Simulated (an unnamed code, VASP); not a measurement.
# ZnSe in two plane-wave programs

Aim: how closely do two programs agree when they are given the same cell, functional and k mesh? The cell is taken from a series of runs on this material, whose earlier steps may have relaxed, scaled, displaced or heated it; both programs get it as it stands.

Main program and level: unnamed code; plane waves, with VASP 6.6.1 beside it; PBE0.

### 1. The structure

It takes space group F-43m (No. 216, cubic). The conventional cell has a = 5.668 Å, b = 5.668 Å, c = 5.668 Å, α = 90.00°, β = 90.00°, γ = 90.00°. Nearest to Se lie 4 Zn at 2.45 Å. Nearest to Zn lie 4 Se at 2.45 Å. Farther neighbours and most contacts between anions are not listed.

### 2. VASP: single point, PBE0

With cell and atoms fixed, the geometry can't cause a difference; cores, projectors, grids and the points listed under the comparison can.

Lines of VASP's logs that name or quote its potential files are left out.

The run reads the wave functions of an earlier VASP run, which isn't shown here.

INCAR reads:

```
SYSTEM = ZnSe
PREC = Accurate
ENCUT = 400
EDIFF = 1E-06
NELM = 100
ISMEAR = 0
SIGMA = 0.01
LREAL = .FALSE.
ALGO = Normal
LHFCALC = .TRUE.
AEXX = 0.25
GGA = PE
LASPH = .TRUE.
NBANDS = 24
PRECFOCK = Fast
LORBIT = 11
LWAVE = .FALSE.
LCHARG = .FALSE.
KPAR = 16
ISIF = 2
```

POSCAR reads:

```
ZnSe
1.0
    4.0078812358      0.0000000000      0.0000000000
    0.0000000000      5.6680000000      0.0000000000
    0.0000000000      0.0000000000      4.0078812358
Se Zn
2 2
Direct
    0.0000000000      0.0000000000      0.0000000000
    0.5000000000      0.5000000000      0.4999999987
    0.5000000000      0.2500000000      0.0000000000
    0.0000000000      0.7500000000      0.4999999987
```

KPOINTS reads:

```
Automatic mesh
0
Gamma
6 4 6
0 0 0
```

The projector-augmented-wave data sets are Se and Zn (PBE family, release 64).

On the command line:

```
mpirun -np 16 vasp_std
```

Numbers of over 12 decimals in the logs are rounded to 6 here.

Output:

```text
[banner, memory and clock lines left out]
running   16 mpi-ranks, on    1 nodes
 distrk:  each k-point on    1 cores,   16 groups
 distr:  one band on    1 cores,    1 groups

 POSCAR found type information on POSCAR SeZn
 POSCAR found :  2 types and       4 ions
|                                                                             |
|           W    W    AA    RRRRR   N    N  II  N    N   GGGG   !!!           |
|           W    W   A  A   R    R  NN   N  II  NN   N  G    G  !!!           |
|           W    W  A    A  R    R  N N  N  II  N N  N  G       !!!           |
|           W WW W  AAAAAA  RRRRR   N  N N  II  N  N N  G  GGG   !            |
|           WW  WW  A    A  R   R   N   NN  II  N   NN  G    G                |
|           W    W  A    A  R    R  N    N  II  N    N   GGGG   !!!           |
|                                                                             |
|     For optimal performance we recommend to set                             |
|       NCORE = 2 up to number-of-cores-per-socket                            |
|     NCORE specifies how many cores store one orbital (NPAR=cpu/NCORE).      |
|     This setting can greatly improve the performance of VASP for DFT.       |
|     The default, NCORE=1 might be grossly inefficient on modern             |
|     multi-core architectures or massively parallel machines. Do your        |
|     Unfortunately you need to use the default for GW and RPA                |
|     calculations (for HF NCORE is supported but not extensively tested      |
|     yet).                                                                   |
|                                                                             |

 LDA part: xc-table for (Slater+PW92), standard interpolation
 found WAVECAR, reading the header
 POSCAR, INCAR and KPOINTS ok, starting setup
 FFT: planning ... GRIDC
 FFT: planning ... GRID_SOFT
 FFT: planning ... GRID
 reading WAVECAR
 the WAVECAR file was read successfully
 initial charge from wavefunction
 entering main loop
       N       E                     dE             d eps       ncg     rms          rms(c)
DAV:   1    -0.159484314876E+02   -0.15948E+02   -0.14596E+00  1848   0.289E+01    0.281E+00
DAV:   2    -0.159407773345E+02    0.76542E-02   -0.46943E-01  1640   0.103E+01    0.153E+00
DAV:   3    -0.159420123667E+02   -0.12350E-02   -0.48440E-02  1712   0.291E+00    0.942E-01
DAV:   4    -0.159418792022E+02    0.13316E-03   -0.50941E-03  1592   0.709E-01    0.547E-01
DAV:   5    -0.159415785042E+02    0.30070E-03   -0.41697E-04  1872   0.194E-01    0.314E-01
DAV:   6    -0.159415076673E+02    0.70837E-04   -0.14477E-04  1560   0.845E-02    0.174E-01
DAV:   7    -0.159414813511E+02    0.26316E-04   -0.16345E-05  1568   0.331E-02    0.963E-02
DAV:   8    -0.159414704697E+02    0.10881E-04   -0.38498E-06  1552   0.146E-02    0.513E-02
DAV:   9    -0.159414664489E+02    0.40208E-05   -0.16446E-06  1312   0.830E-03    0.268E-02
DAV:  10    -0.159414649566E+02    0.14923E-05   -0.60035E-07   816   0.530E-03    0.143E-02
DAV:  11    -0.159414643476E+02    0.60896E-06   -0.20895E-07   824   0.339E-03
   1 F= -.15941464E+02 E0= -.15941464E+02  d E =-.151025E-11
```

OUTCAR, selected parts (step 2):

```text
ion  position               nearest neighbor table
   1  0.000  0.000  0.000-   4 2.45   3 2.45   3 2.45   4 2.45
   2  0.500  0.500  0.500-   3 2.45   4 2.45   4 2.45   3 2.45
   3  0.500  0.250  0.000-   2 2.45   1 2.45   1 2.45   2 2.45
   4  0.000  0.750  0.500-   1 2.45   2 2.45   2 2.45   1 2.45

  LATTYP: Found a simple tetragonal cell.
 ALAT       =     4.0078812358
 C/A-ratio  =     1.4142135624

 Subroutine GETGRP returns: Found  8 space group operations
 (whereof  8 operations were pure point group operations)

The static configuration has the point symmetry D_2d.

 Found     30 irreducible k-points:

   k-points           NKPTS =     30   k-points in BZ     NKDIM =    144   number of bands    NBANDS=     24

   dimension x,y,z NGX =    28 NGY =   40 NGZ =   28
   dimension x,y,z NGXF=    56 NGYF=   80 NGZF=   56

   ENCUT  =  400.0 eV  29.40 Ry    5.42 a.u.   6.54  9.24  6.54*2*pi/ulx,y,z

   NELECT =      36.0000    total number of electrons

 k-points in reciprocal lattice and weights: Automatic mesh
   0.00000000  0.00000000  0.00000000       0.007
   0.16666667  0.00000000  0.00000000       0.028
   0.33333333  0.00000000  0.00000000       0.028
   0.50000000  0.00000000  0.00000000       0.014
   0.00000000  0.25000000  0.00000000       0.014
   0.16666667  0.25000000  0.00000000       0.056
   0.33333333  0.25000000  0.00000000       0.056
   0.50000000  0.25000000  0.00000000       0.028
   0.00000000  0.50000000  0.00000000       0.007
[...]
0.50000000  0.25000000  0.50000000       0.014
   0.50000000  0.50000000  0.50000000       0.007

  exchange ACFDT corr.  =         0.00000000  see jH, gK, PRB 81, 115126

 average (electrostatic) potential at core
       1 -51.8439       2 -51.8439       3 -29.1842       4 -29.1842

 E-fermi :   0.6505

 k-point     1 :       0.0000    0.0000    0.0000
  band No.  band energies     occupation
    ...
     14      -1.7424      2.00000
     15      -1.7424      2.00000
     16       0.6063      2.00000
     17       0.6063      2.00000
     18       0.6089      2.00000
     19       3.6435      0.00000
     20       5.1365      0.00000
     21       5.7959      0.00000
     22       8.2583      0.00000
     23       8.2583      0.00000
    ...

 k-point     2 :       0.1667    0.0000    0.0000
  band No.  band energies     occupation
    ...
     14      -2.3872      2.00000
     15      -1.5488      2.00000
     16      -0.7838      2.00000
     17       0.1654      2.00000
     18       0.5144      2.00000
     19       4.7959      0.00000
     20       5.5817      0.00000
     21       6.9120      0.00000
     22       7.9897      0.00000
     23       8.4688      0.00000
    ...

 k-point     3 :       0.3333    0.0000    0.0000
  band No.  band energies     occupation
    ...
     14      -2.8286      2.00000
     15      -2.6215      2.00000
     16      -1.0322      2.00000
     17      -0.9400      2.00000
     18       0.1954      2.00000
     19       6.0663      0.00000
     20       6.1712      0.00000
     21       8.1633      0.00000
     22       8.8995      0.00000
     23       9.0368      0.00000
    ...

  Total        0.3662457      0.3520957      0.3662457      0.0000000      0.0000000      0.0000000
  in kB        6.4450105      6.1960052      6.4450105      0.0000000      0.0000000      0.0000000
  external PRESSURE =       6.3620087 kB  Pullay stress =       0.0000000 kB

  energy-cutoff  :      400.00
  volume of cell :       91.05
      direct lattice vectors                 reciprocal lattice vectors
     4.007881236  0.000000000  0.000000000     0.249508391  0.000000000  0.000000000
     0.000000000  5.668000000  0.000000000     0.000000000  0.176429076  0.000000000
     0.000000000  0.000000000  4.007881236     0.000000000  0.000000000  0.249508391

 POSITION                                       TOTAL-FORCE (eV/Angst)
 -----------------------------------------------------------------------------------
      0.00000      0.00000      0.00000         0.000000      0.000000      0.000000
      2.00394      2.83400      2.00394         0.000000      0.000000      0.000000
      2.00394      1.41700      0.00000        -0.000000      0.000000      0.000000
      0.00000      4.25100      2.00394        -0.000000      0.000000     -0.000000
 -----------------------------------------------------------------------------------
    total drift:                               -0.000008     -0.000002      0.000000

  FREE ENERGIE OF THE ION-ELECTRON SYSTEM (eV)
  ---------------------------------------------------
  free  energy   TOTEN  =       -15.9414643476 eV

  energy  without entropy=      -15.9414643476  energy(sigma->0) =      -15.94146435

 total charge
# of ion       s       p       d       tot
------------------------------------------
    1        1.441   2.495   0.027   3.963
    2        1.441   2.495   0.027   3.963
    3        0.496   0.441   9.821  10.759
    4        0.496   0.441   9.821  10.759
--------------------------------------------------
tot          3.874   5.873  19.697  29.443

[... 3 further parts left out ...]
```

The run ends at a pressure of 0.64 GPa.

### 3. The unnamed code: single point, PBE0

The unnamed code runs on its default PAW (the set named soft_2) files.

The same cell, functional and mesh now go to the unnamed code, which takes its cutoff from its data sets.

input.yaml reads:

```yaml
crystal:
  lattice:
    - [4.0078812358, 0.0, 0.0]
    - [0.0, 5.668, 0.0]
    - [0.0, 0.0, 4.0078812358]
  atoms:
    - { symbol: Se, position: [0.0, 0.0, 0.0] }
    - { symbol: Zn, position: [0.5, 0.25, 0.0] }
    - { symbol: Se, position: [0.5, 0.5, 0.4999999987] }
    - { symbol: Zn, position: [0.0, 0.75, 0.4999999987] }
hamiltonian:
  xc: pbe0
  pseudopotentials: { kind: paw, frozen_core: stored }
kpoints:
  mp_grid: { grid: [6, 4, 6] }
scf:
  occupations: { method: fixed }
  convergence: { dr2_threshold: 1.0e-09 }
output:
  eigenvalues: true
checkpoint:
  write: pbe0.b.run
  compress: false
  write_wavefunctions: false
```

On the command line:

```
dft run input.yaml --threads 16 --pin off --max-ram 32768MiB --backend cpu --events-out ev --progress --plain --runs-dir out
```

Output:

```text
Engine: dft, aarch64-unknown-linux-gnu
Pseudopotentials: kind: paw
Pseudopotential: Se, paw, valence charge 16, recommended cutoff 420 eV (normal), Se.paw
Pseudopotential: Zn, paw, valence charge 12, recommended cutoff 420 eV (normal), Zn.paw
Functional definition: PBE0
  parameter a = 0.25
  parameter kappa = 0.804
  parameter beta = 0.066725
  exchange = (1 - a)*pbe_x(kappa = kappa, mu = beta*pi^2/3) + a*exact_x
  correlation = pbe_c(beta = beta)
davidson cushion auto → on  (no smearing: the cushion is to keep the highest requested band from converging to the state above it; pin scf.eigensolver.cushion to override)
Crystal: 4 atoms, lattice volume = 91.046 Å³
Basis set: ecut = 420 eV, 1787 PW (Γ)
Bands: 34, of which v1, the nominal top of the filled ones, is band 28 counted from 1 (27 counted from 0)
Symmetry: 16 space group operations
Space group: F-43m (ITA 216), of the structure as read, at distance tolerance 4.5e-5 Å
k-points: 30 of 144 (time reversal used)
Non-local potential: Se, projectors of the file, l = 0: 2, l = 1: 2, l = 2: 3, l = 3: 1
Non-local potential: Zn, projectors of the file, l = 0: 2, l = 1: 2, l = 2: 3, l = 3: 1
PAW form: soft (Blöchl's): semilocal exchange-correlation on the pseudo side does not see the compensation charge
PAW frozen core: Se, as the file was generated: the input asks for it (`frozen_core: stored`)
PAW frozen core: Zn, as the file was generated: the input asks for it (`frozen_core: stored`)
PAW one-centre angular grid: Se, 590 points (default); XC on 64 Gauss nodes
PAW one-centre angular grid: Zn, 590 points (default); XC on 64 Gauss nodes
Initial density: superposition of atomic densities (neutral atoms: chi_scale 0, normalization atom), corrected by the library's trained network
Initial wavefunctions: pseudopotential atomic-orbital guess
Functional: x = pbe(κ = 0.804, μ = 0.219515), c = pbe(β = 0.066725), warm-up for x = 0.75 pbe(κ = 0.804, μ = 0.219515) + 0.25 exact, c = pbe(β = 0.066725)
SCF iter   1: F=—  HF=-17579.049671 eV  |F-HF|=—  |Δ(HF+E_count)|=         —  Δρ=8.07e-4  dr2=9.43e-4  ethr=1.77e-3  ⟨swp⟩=8.5  Hψ=4661  notcnv=0
preconditioner: auto → none  [insulator: Δε(μ)=1.280 eV  Ē_g=11.152 eV  n_scr=28 (ndim 8)  ℏωp=23.3 eV  f_vac=0.119]
iter 2 solved again at ethr=1.03e-7 eV; its pass at ethr=1.68e-6 eV (dr2=5.76e-5 eV) is discarded
SCF iter   2: F=-17579.049784 eV  HF=-17579.049780 eV  |F-HF|=3.80e-6  |Δ(HF+E_count)|=   1.09e-4  Δρ=3.36e-4  dr2=5.63e-5  ethr=1.03e-7  ⟨swp⟩=2.4  Hψ=5735  notcnv=0
SCF 1 stopped early in 2 iterations: F = -17579.049784 eV  dr2 = 5.63e-5
  greatest PAW one-centre occupation: 1.000 electrons in one spin orbital (limit 2), on the Se atom at site 2 (counted from 0), in its partial waves of l = 2
Initial density: handed on by an earlier stage of this run
Initial wavefunctions: those handed on with the density
Functional: x = 0.75 pbe(κ = 0.804, μ = 0.219515) + 0.25 exact, c = pbe(β = 0.066725)
Frozen-core exchange: fock
SCF iter   1: F=—  HF=-17582.391529 eV  |F-HF|=—  |Δ(HF+E_count)|=         —  Δρ=1.85e-2  dr2=1.58e-1  ethr=1.01e-6  ⟨swp⟩=7.4  Hψ=5331  notcnv=0
preconditioner: auto → none  [insulator: Δε(μ)=2.922 eV  Ē_g=14.391 eV  n_scr=28 (ndim 8)  ℏωp=23.3 eV  f_vac=0.119]
SCF iter   2: F=—  HF=-17582.340228 eV  |F-HF|=—  |Δ(HF+E_count)|=   5.13e-2  Δρ=2.24e-3  dr2=9.38e-3  ethr=1.01e-6  ⟨swp⟩=5.0  Hψ=4606  notcnv=0
SCF iter   3: F=—  HF=-17582.360816 eV  |F-HF|=—  |Δ(HF+E_count)|=   2.06e-2  Δρ=4.53e-3  dr2=8.84e-3  ethr=1.01e-6  ⟨swp⟩=4.5  Hψ=4007  notcnv=0
SCF iter   4: F=—  HF=-17582.359843 eV  |F-HF|=—  |Δ(HF+E_count)|=   9.73e-4  Δρ=1.71e-3  dr2=1.27e-3  ethr=1.01e-6  ⟨swp⟩=4.0  Hψ=3567  notcnv=0
SCF iter   5: F=—  HF=-17582.362011 eV  |F-HF|=—  |Δ(HF+E_count)|=   2.17e-3  Δρ=8.80e-4  dr2=3.66e-4  ethr=1.01e-6  ⟨swp⟩=4.0  Hψ=3117  notcnv=0
SCF iter   6: F=-17582.361833 eV  HF=-17582.361833 eV  |F-HF|=6.15e-8  |Δ(HF+E_count)|=   1.78e-4  Δρ=1.83e-5  dr2=4.93e-6  ethr=6.13e-7  ⟨swp⟩=4.0  Hψ=2858  notcnv=0
SCF 2 stopped early in 6 iterations: F = -17582.361833 eV  dr2 = 4.93e-6
hybrid outer 1: dexx = +3.431e-2 eV, tail = 1.82e-4 eV
Frozen-core exchange: fock
SCF iter   1: F=—  HF=-17582.361216 eV  |F-HF|=—  |Δ(HF+E_count)|=         —  Δρ=8.85e-5  dr2=7.16e-6  ethr=1.63e-6  ⟨swp⟩=2.8  Hψ=2311  notcnv=0
preconditioner: auto → none  [insulator: Δε(μ)=3.019 eV  Ē_g=14.146 eV  n_scr=28 (ndim 8)  ℏωp=23.3 eV  f_vac=0.120]
iter 2 solved again at ethr=5.03e-10 eV; its pass at ethr=6.30e-9 eV (dr2=2.81e-7 eV) is discarded
SCF iter   2: F=—  HF=-17582.361219 eV  |F-HF|=—  |Δ(HF+E_count)|=   3.01e-6  Δρ=2.89e-5  dr2=2.30e-6  ethr=5.03e-10  ⟨swp⟩=2.0  Hψ=6428  notcnv=0
SCF iter   3: F=—  HF=-17582.361221 eV  |F-HF|=—  |Δ(HF+E_count)|=   2.21e-6  Δρ=2.43e-5  dr2=2.64e-7  ethr=5.03e-10  ⟨swp⟩=4.1  Hψ=3719  notcnv=0
SCF iter   4: F=—  HF=-17582.361222 eV  |F-HF|=—  |Δ(HF+E_count)|=   6.05e-7  Δρ=1.21e-5  dr2=6.04e-8  ethr=4.46e-10  ⟨swp⟩=3.4  Hψ=2373  notcnv=0  defer=5
SCF iter   5: F=—  HF=-17582.361222 eV  |F-HF|=—  |Δ(HF+E_count)|=   8.68e-9  Δρ=2.42e-6  dr2=5.44e-9  ethr=1.07e-10  ⟨swp⟩=3.3  Hψ=2960  notcnv=0  defer=3
SCF iter   6: F=-17582.361222 eV  HF=-17582.361222 eV  |F-HF|=3.42e-10  |Δ(HF+E_count)|=   1.98e-8  Δρ=8.00e-7  dr2=3.16e-10  ethr=9.27e-12  ⟨swp⟩=3.4  Hψ=2650  notcnv=0  defer=3
SCF 3 converged in 6 iterations: F = -17582.361222 eV  dr2 = 3.16e-10
hybrid outer 2: dexx = +2.860e-6 eV, tail = 1.02e-7 eV, Δε = 3.43e-3 eV (about 1.37e-4 eV left of the loop's levels)
hybrid SCF converged: 2 outer / 12 inner (+2 warm-up), last move |dexx| = 2.86e-6 eV, tail = 1.02e-7 eV
Stability not checked: this state was not tested for a lower state beside it, because the functional holds exact exchange (a hybrid, or Hartree-Fock), whose exchange loop this test does not read (fock_operator; see scf.lower_state_search)
Free energy (F): -17582.361221 eV
Frozen-core exchange: fock
Harris-Foulkes:  -17582.361221 eV  (|F-HF|=3.42e-10)
Internal energy: -17582.361221 eV  (E = F + TS)
E sigma→0 (E₀):  -17582.361221 eV
Fermi energy:    5.789188 eV
--- Per-component energies (eV) ---
  E_band       = -934.053655
  E_kinetic    = 498.237326
  E_local      = -8803.907964  (includes V_loc(G=0)·N_el)
  E_nonlocal   = 45.259195
  E_hartree    = 4087.972537
  E_xc         = -370.273856
  E_vxc        = -231.226698  (∫ρ·V_xc dr)
  E_exx        = -243.569754  (= α·E_x^exact, valence–valence)
  E_paw        = -7354.575273  (= ΣΔE_a)
  E_vpaw       = -131.218996  (= ΣTr[D̂ρ^β])
  E_aug_tail   = -0.001784  (compensation charges beyond the density's cutoff)
  E_ewald      = -5441.501648
  E_smearing   = -0.000000  (= −TS)
  E_closure    = -0.000000  (closes the sum)
  Σ components = -17582.361221   (vs F -17582.361221, Δ=0.00e0)
--- Band table (eV; the first three rows and the last of 30) ---
  k-point 0: bands = [... 24 lower, 3.4333, 5.7862, 5.7862, 5.7892, 8.8092, 10.2974, 10.9632, 13.4325, ... 2 higher]
  k-point 1: bands = [... 24 lower, 3.6269, 4.3917, 5.3433, 5.6937, 9.9656, 10.7447, 12.0819, 13.1602, ... 2 higher]
  k-point 2: bands = [... 24 lower, 2.5487, 4.1439, 4.2334, 5.3736, 11.2405, 11.3371, 13.3323, 14.0728, ... 2 higher]
  k-point 29: bands = [... 24 lower, 2.7218, 2.7218, 2.9473, 2.9473, 12.9085, 12.9085, 13.3960, 13.3960, ... 2 higher]
```

Wall time 18 s (16 threads of Arm Neoverse N1, shared host); peak memory 3.6 GiB.

The column dr2 measures how far the density is from self-consistency, as an energy; F and HF (Harris–Foulkes) agree once it is small.

### 4. Comparison

Known differences besides the potentials themselves: exact exchange at q = 0 is treated differently, which shows on coarse meshes; fixed occupations in the unnamed code, narrow Gaussian smearing in VASP; the data sets hold 56 valence electrons in the unnamed code (on its default PAW (the set named soft_2) files) and 36 in VASP; the cutoff is 420 eV in the unnamed code and 400 eV in VASP; VASP takes a coarser grid for exact exchange (PRECFOCK = Fast). Total energies have different zeros and are not compared.

Both answers:

```
              quantity  unnamed  VASP  difference
gap on the k mesh (eV)   3.020  3.035      -0.015
```

A gap on the mesh is an upper bound, since the band edges may lie between its points.

### 5. Results

- difference in gap on the k mesh (single point, PBE0): -0.015 eV

**Reading.** The difference in gap on the k mesh is -0.015 eV (single point, PBE0), within the 0.08 eV picked in this series as the mark of a large difference. The data sets hold unlike numbers of valence electrons (56 in the unnamed code and 36 in VASP), so part of the differences may come from the potentials. Such differences can come from data sets, numerical settings and the points named under the comparisons, not from the functional's error against experiment.

[Lines on the potential files, build, host, timing and source positions are cut from VASP's logs without a mark.]

[Logs are printed without paths, hosts, clocks, repeated set-up lines and the standing remarks that a program may print on its own settings, such as how far it seeks lower states.]

[Hosts, paths, dates, database ids (printed as entryN), source tags and the programs' standing remarks are cut or masked in the printed files.]

[VASP runs that did not converge can be left out without a line of their own.]
